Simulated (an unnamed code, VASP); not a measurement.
## GeH: VASP beside the unnamed code

One calculation is typed for both programs; each brings its own data sets. How far apart do they land? Of the first pair: The structure shown is the start of the unnamed-code relaxation below; VASP solves that cell, so the two are compared at the walk's first step.

Program: the unnamed code. Level of theory: plane waves, with VASP 6.6.1 beside it; PBEsol with D3(BJ). Results are calculated unless marked as measured.

### 1. The starting structure

The cell holds 4 atoms: 2 Ge and 2 H. Its edges and angles: a = 4.090 Å, b = 4.090 Å, c = 34.900 Å, α = 90.0°, β = 90.0°, γ = 120.0°. It derives from Ge1H1. Vacuum lies along c.

### 2. The unnamed code: relaxation, PBEsol with D3(BJ)

The unnamed code runs on its default PAW (the set named soft_2) files.

The two programs are compared at the cell with which this relaxation starts, whose forces are those of its first step.

Input file input.yaml:

```yaml
crystal:
  lattice:
    - [4.09, 0.0, 0.0]
    - [-2.045, 3.5420439015, 0.0]
    - [0.0, 0.0, 34.9]
  atoms:
    - { symbol: Ge, position: [0.3333333333, 0.6666666667, 0.5106017192] }
    - { symbol: Ge, position: [0.6666666667, 0.3333333333, 0.4893982808] }
    - { symbol: H, position: [0.3333333333, 0.6666666667, 0.5553008596] }
    - { symbol: H, position: [0.6666666667, 0.3333333333, 0.4446991404] }
  periodic: [true, true, false]
kpoints:
  mp_grid: { grid: [6, 6, 1] }
hamiltonian:
  xc: pbesol
  dispersion: d3bj
scf:
  occupations: { method: fermi_dirac, width: 0.02 }
relax:
  f_tol: 0.01
  max_steps: 100
  cell: {}
```

Launch:

```bash
$ dft run input.yaml --threads 4 --pin off --max-ram 17510MiB --backend cpu --events-out ev --progress --plain --runs-dir out
```

Numbers of over 12 decimals in the logs are rounded to 6 here.

What it wrote:

```text
Engine: dft, aarch64-unknown-linux-gnu
Pseudopotentials: kind: paw
Pseudopotential: Ge, paw, valence charge 14, recommended cutoff 420 eV (normal), Ge.paw
Pseudopotential: H, paw, valence charge 1, recommended cutoff 420 eV (normal), H.paw
Functional definition: PBEsol
  exchange = pbesol_x
  correlation = pbesol_c
Crystal: 4 atoms, lattice volume = 505.595 Å³
Basis set: ecut = 420 eV, 9825 PW (Γ), exchange–correlation on 60×60×480 points (8 copies of the dense FFT grid, shifted against one another)
Bands: 19, of which v1, the nominal top of the filled ones, is band 15 counted from 1 (14 counted from 0)
Symmetry: 12 space group operations
Space group: P-3m1 (ITA 164), of the structure as read, at distance tolerance 8.0e-5 Å
k-points: 7 of 36
Non-local potential: Ge, projectors of the file, l = 0: 2, l = 1: 2, l = 2: 3, l = 3: 1
Non-local potential: H, projectors of the file, l = 0: 2, l = 1: 1
PAW form: soft (Blöchl's): semilocal exchange-correlation on the pseudo side does not see the compensation charge
PAW frozen core: Ge, regenerated for the run's functional, and the local potential with it (the file was generated under x = pbe(κ = 0.804, μ = 0.219515), c = pbe(β = 0.066725))
PAW one-centre angular grid: Ge, 590 points (default); XC on 64 Gauss nodes
PAW one-centre angular grid: H, 110 points (default); XC on 64 Gauss nodes
Initial density: superposition of atomic densities (neutral atoms: chi_scale 0, normalization atom), corrected by the library's trained network
Initial wavefunctions: pseudopotential atomic-orbital guess
Functional: x = pbesol(κ = 0.804, μ = 0.123457), c = pbesol(β = 0.046)
SCF iter   1: F=—  HF=-8538.000802 eV  |F-HF|=—  |Δ(HF+E_count)|=         —  Δρ=1.79e-3  dr2=2.48e-2  ethr=1.77e-3  ⟨swp⟩=9.3  Hψ=828  notcnv=0
preconditioner: auto → Resta (q_TF=auto, 1.704 Å⁻¹)  ε∞=1.3  [insulator: Δε(μ)=0.937 eV  Ē_g=9.041 eV  σ=0.020 eV  W_gap=1.00  n_scr=18 (ndim 8)  ℏωp=5.2 eV  f_vac=0.833  D(μ)=0.00/eV (n_scr^D=0)  ε∞_Penn≈1.3  vacuum switching on, ρ_ref=5.9e-3 e/Å³]
SCF iter   2: F=—  HF=-8537.992726 eV  |F-HF|=—  |Δ(HF+E_count)|=   8.08e-3  Δρ=4.99e-4  dr2=1.79e-3  ethr=8.26e-5  ⟨swp⟩=3.6  Hψ=292  notcnv=0
SCF iter   3: F=—  HF=-8537.993624 eV  |F-HF|=—  |Δ(HF+E_count)|=   8.98e-4  Δρ=1.86e-4  dr2=2.31e-4  ethr=5.98e-6  ⟨swp⟩=2.4  Hψ=269  notcnv=0
SCF iter   4: F=—  HF=-8537.993956 eV  |F-HF|=—  |Δ(HF+E_count)|=   3.32e-4  Δρ=6.78e-5  dr2=4.38e-5  ethr=7.71e-7  ⟨swp⟩=2.4  Hψ=264  notcnv=0
SCF iter   5: F=—  HF=-8537.994141 eV  |F-HF|=—  |Δ(HF+E_count)|=   1.85e-4  Δρ=1.11e-5  dr2=4.15e-7  ethr=1.46e-7  ⟨swp⟩=2.7  Hψ=210  notcnv=0
SCF iter   6: F=-8537.994146 eV  HF=-8537.994146 eV  |F-HF|=4.35e-7  |Δ(HF+E_count)|=   4.31e-6  Δρ=2.21e-6  dr2=2.71e-8  ethr=3.33e-10  ⟨swp⟩=6.0  Hψ=604  notcnv=0
SCF 1 converged in 6 iterations: F = -8537.994146 eV  dr2 = 2.71e-8
  greatest PAW one-centre occupation: 0.998 electrons in one spin orbital (limit 2), on the Ge atom at site 1 (counted from 0), in its partial waves of l = 2
relax step   1: F+E_penalty+E_count = -8537.99414600 eV  Δ(F+E_penalty+E_count) = +0.000e0 eV  max|allowed force component| = 1.845e-1 eV/Å  Δτ_max = 0.0000 Å  P = -1.566 N/m  Ω = 505.595 Å³  fix = [c, alpha, beta]  reactions: c -0.000 N/m  (6 SCF iters, dr2 threshold 1.00e-7 eV, accepted)
[...]
relax step   2: F+E_penalty+E_count = -8538.02205880 eV  Δ(F+E_penalty+E_count) = -2.791e-2 eV  max|allowed force component| = 1.136e-1 eV/Å  Δτ_max = 0.0268 Å  P = -0.732 N/m  Ω = 494.892 Å³  energy of the carried Pulay correction = +6.374e-4 eV  fix = [c, alpha, beta]  reactions: c -0.000 N/m  (5 SCF iters, dr2 threshold 4.00e-7 eV, accepted)
[...]
relax step   3: F+E_penalty+E_count = -8538.03275182 eV  Δ(F+E_penalty+E_count) = -1.069e-2 eV  max|allowed force component| = 3.200e-2 eV/Å  Δτ_max = 0.0124 Å  P = -0.014 N/m  Ω = 482.830 Å³  energy of the carried Pulay correction = +1.372e-3 eV  fix = [c, alpha, beta]  reactions: c -0.000 N/m  (5 SCF iters, dr2 threshold 4.00e-7 eV, accepted)
[...]
relax step   4: F+E_penalty+E_count = -8538.03309237 eV  Δ(F+E_penalty+E_count) = -3.406e-4 eV  max|allowed force component| = 4.933e-3 eV/Å  Δτ_max = 0.0054 Å  P = -0.002 N/m  Ω = 481.895 Å³  energy of the carried Pulay correction = +1.430e-3 eV  fix = [c, alpha, beta]  reactions: c -0.000 N/m  (4 SCF iters, dr2 threshold 6.40e-8 eV, accepted)
[...]
relax step   5: F+E_penalty+E_count = -8538.03181553 eV  Δ(F+E_penalty+E_count) = +1.277e-3 eV  max|allowed force component| = 5.371e-3 eV/Å  Δτ_max = 0.0000 Å  P = -0.008 N/m  Ω = 481.895 Å³  fix = [c, alpha, beta]  reactions: c -0.000 N/m  stress off target by 8.16e-3 N/m on what of the cell is left free  SCF on the basis re-selected at this cell (its energy is not comparable with the rows above)  (6 SCF iters)
basis re-selected at this cell: Δ(F+E_penalty+E_count) = +1.277e-3 eV, ΔP = -0.007 N/m vs the last step (what re-selecting the basis moved, of the pressure what is left beyond the Pulay correction that the steps carried, after the strain that the cell walked since its last selection, with what the two solves' SCF thresholds leave and, on support functions, any second-order correction that the steps lacked; it is no measure of the basis error at this ecutwfc). The dense FFT grid was sized anew with the basis: this SCF ran on 27×27×240 points, the steps before it on 30×30×240, so part of this shift can come from that change (see relax.cell in the input reference). [rest of the remark cut]
SCF converged after 6 iterations
Free energy (F): -8538.031816 eV
Harris-Foulkes:  -8538.031816 eV  (|F-HF|=2.36e-11)
Internal energy: -8538.031816 eV  (E = F + TS)
E sigma→0 (E₀):  -8538.031816 eV
Fermi energy:    -4.188295 eV
--- Per-component energies (eV) ---
  E_band       = -672.197473
  E_kinetic    = 248.972310
  E_local      = -51396.360949  (includes V_loc(G=0)·N_el)
  E_nonlocal   = 845.408998
  E_hartree    = 25206.170847
  E_xc         = -166.483499
  E_vxc        = -150.956696  (∫ρ·V_xc dr)
  E_paw        = -3961.237700  (= ΣΔE_a)
  E_vpaw       = -631.601041  (= ΣTr[D̂ρ^β])
  E_aug_tail   = -0.001701  (compensation charges beyond the density's cutoff)
  E_ewald      = 20683.924142
  E_disp       = -0.260136  (pairwise vdW)
  E_core_change = 1.835872  (= ΣΔE_core)
  E_smearing   = -0.000000  (= −TS)
  E_closure    = -0.000000  (closes the sum)
  Σ components = -8538.031816   (vs F -8538.031816, Δ=0.00e0)
--- Forces (eV/Å), atoms counted from 1 ---
  atom   1  Ge    -0.00000000    -0.00000000    -0.00537067
  atom   2  Ge    -0.00000000     0.00000000     0.00537067
  atom   3  H      0.00000000    -0.00000000     0.00519749
  atom   4  H     -0.00000000     0.00000000    -0.00519749
  max |Σ_I F_I| component: 3.70e-17 eV/Å
--- 2D stress c σ (N/m, compression-positive) ---
       -0.008164      -0.000000      -0.000000
       -0.000000      -0.008164       0.000000
       -0.000000       0.000000      -0.000000
  P = ½ c Tr σ = -0.0082 N/m
--- Relaxed structure (4 steps of the walk, 4 accepted, 1 SCFs on fresh bases) ---
  F+E_penalty+E_count = -8538.03181553 eV   max|allowed force component| = 5.371e-3 eV/Å   (the final SCF, on the basis selected at the relaxed cell)
  cell:  # Å, volume = 481.8945 Å³
    - [3.992988, 0, 0]
    - [-1.996494, 3.458029, 0]
    - [0, 0, 34.9]
  atoms:
    - { symbol: Ge, position: [0.333333, 0.666667, 0.510614] }
    - { symbol: Ge, position: [0.666667, 0.333333, 0.489386] }
    - { symbol: H, position: [0.333333, 0.666667, 0.554897] }
    - { symbol: H, position: [0.666667, 0.333333, 0.445103] }
```

Run time: 4.8 s. Hardware: 4 threads of Arm Neoverse V2, shared host; peak memory 0.7 GiB.

In the SCF lines HF is the Harris–Foulkes energy and dr2 the Hartree energy of the density residual, in eV; the loop may stop once dr2 is under the threshold and the program's other checks hold. Hψ counts applications of the Hamiltonian.

### 3. VASP: single point, PBEsol with D3(BJ), start cell, pair 1

The same cell, functional, mesh and smearing now go to VASP, with its own data sets.

Lines of VASP's logs that name or quote its potential files are left out.

Input file INCAR:

```
SYSTEM = GeH
PREC = Accurate
ENCUT = 410
EDIFF = 1E-06
NELM = 120
ISMEAR = -1
SIGMA = 0.02
LREAL = .FALSE.
ALGO = Normal
GGA = PS
IVDW = 12
NBANDS = 21
LORBIT = 11
LWAVE = .FALSE.
LCHARG = .FALSE.
ISIF = 2
LDIPOL = .TRUE.
IDIPOL = 3
DIPOL = 0.5 0.5 0.5
LVHAR = .TRUE.
LASPH = .TRUE.
GGA_COMPAT = .FALSE.
EFERMI = MIDGAP
NELMDL = -8
```

Input file POSCAR:

```
GeH
1.0
    4.0900000000      0.0000000000      0.0000000000
   -2.0450000000      3.5420440000      0.0000000000
    0.0000000000      0.0000000000     34.9000000000
Ge H
2 2
Direct
    0.3333333804      0.6666667608      0.5106017192
    0.6666666196      0.3333332392      0.4893982808
    0.3333333804      0.6666667608      0.5553008596
    0.6666666196      0.3333332392      0.4446991404
```

Input file KPOINTS:

```
Automatic mesh
0
Gamma
6 6 1
0 0 0
```

Potentials, in the order of the species: Ge_d and H (PBE family, release 64).

Launch:

```bash
$ mpirun -np 1 vasp_std
```

What it wrote:

```text
[banner, memory and clock lines left out]
running    1 mpi-ranks, on    1 nodes
 distrk:  each k-point on    1 cores,    1 groups
 distr:  one band on    1 cores,    1 groups

 POSCAR found type information on POSCAR GeH
 POSCAR found :  2 types and       4 ions
|                                                                             |
|               ----> ADVICE to this user running VASP <----                  |
|                                                                             |
|     You enforced a specific xc type in the INCAR file but a different       |
|     [... a line on the potential file left out ...]
|     I HOPE YOU KNOW WHAT YOU ARE DOING!                                     |
|                                                                             |

 LDA part: xc-table for (Slater+PW92), standard interpolation
 POSCAR, INCAR and KPOINTS ok, starting setup
 FFT: planning ... GRIDC
 FFT: planning ... GRID_SOFT
 FFT: planning ... GRID
 WAVECAR not read
 entering main loop
       N       E                     dE             d eps       ncg     rms          rms(c)
DAV:   1     0.157929300756E+03    0.15793E+03   -0.13168E+04   358   0.111E+03
DAV:   2     0.122729357071E+01   -0.15670E+03   -0.15030E+03   438   0.242E+02
DAV:   3    -0.158008969655E+02   -0.17028E+02   -0.16981E+02   378   0.104E+02
DAV:   4    -0.164953385812E+02   -0.69444E+00   -0.69405E+00   394   0.258E+01
DAV:   5    -0.165299423010E+02   -0.34604E-01   -0.34602E-01   416   0.524E+00
DAV:   6    -0.165311844953E+02   -0.12422E-02   -0.12422E-02   405   0.824E-01
DAV:   7    -0.165312467193E+02   -0.62224E-04   -0.62224E-04   467   0.155E-01
DAV:   8    -0.165312475900E+02   -0.87064E-06   -0.87070E-06   362   0.198E-02    0.499E+00
DAV:   9    -0.161192514280E+02    0.41200E+00   -0.17006E-01   371   0.397E+00    0.277E+00
DAV:  10    -0.159311293118E+02    0.18812E+00   -0.39229E-01   349   0.424E+00    0.382E-01
DAV:  11    -0.159273877568E+02    0.37416E-02   -0.51306E-02   365   0.234E+00    0.203E-01
DAV:  12    -0.159267977834E+02    0.58997E-03   -0.50594E-03   354   0.575E-01    0.120E-01
DAV:  13    -0.159261727413E+02    0.62504E-03   -0.12842E-03   445   0.239E-01    0.465E-02
DAV:  14    -0.159260157495E+02    0.15699E-03   -0.74110E-04   394   0.167E-01    0.378E-02
[...]
DAV:  19    -0.159266708828E+02   -0.17635E-03   -0.11632E-05   302   0.187E-02    0.202E-03
DAV:  20    -0.159267829341E+02   -0.11205E-03   -0.64184E-06   296   0.146E-02    0.262E-03
DAV:  21    -0.159268553466E+02   -0.72412E-04   -0.46033E-06   259   0.105E-02    0.120E-03
DAV:  22    -0.159268606231E+02   -0.52765E-05   -0.23933E-07   330   0.489E-03    0.574E-04
DAV:  23    -0.159268723015E+02   -0.11678E-04   -0.29521E-07   264   0.393E-03    0.522E-04
DAV:  24    -0.159268742527E+02   -0.19512E-05   -0.41781E-08   281   0.218E-03    0.196E-04
DAV:  25    -0.159268753388E+02   -0.10860E-05   -0.16489E-08   239   0.149E-03    0.119E-04
DAV:  26    -0.159268757424E+02   -0.40365E-06   -0.51431E-09   215   0.662E-04
   1 F= -.16175239E+02 E0= -.16175239E+02  d E =-.963527E-11
```

[end of part 1 of 2]

[Lines on the potential files, build, host, timing and source positions are cut from VASP's logs without a mark.]

[Logs are printed without paths, hosts, clocks, repeated set-up lines and the standing remarks that a program may print on its own settings, such as how far it seeks lower states.]

[Hosts, paths, dates, database ids (printed as entryN), source tags and the programs' standing remarks are cut or masked in the printed files.]

[VASP runs that did not converge can be left out without a line of their own.]
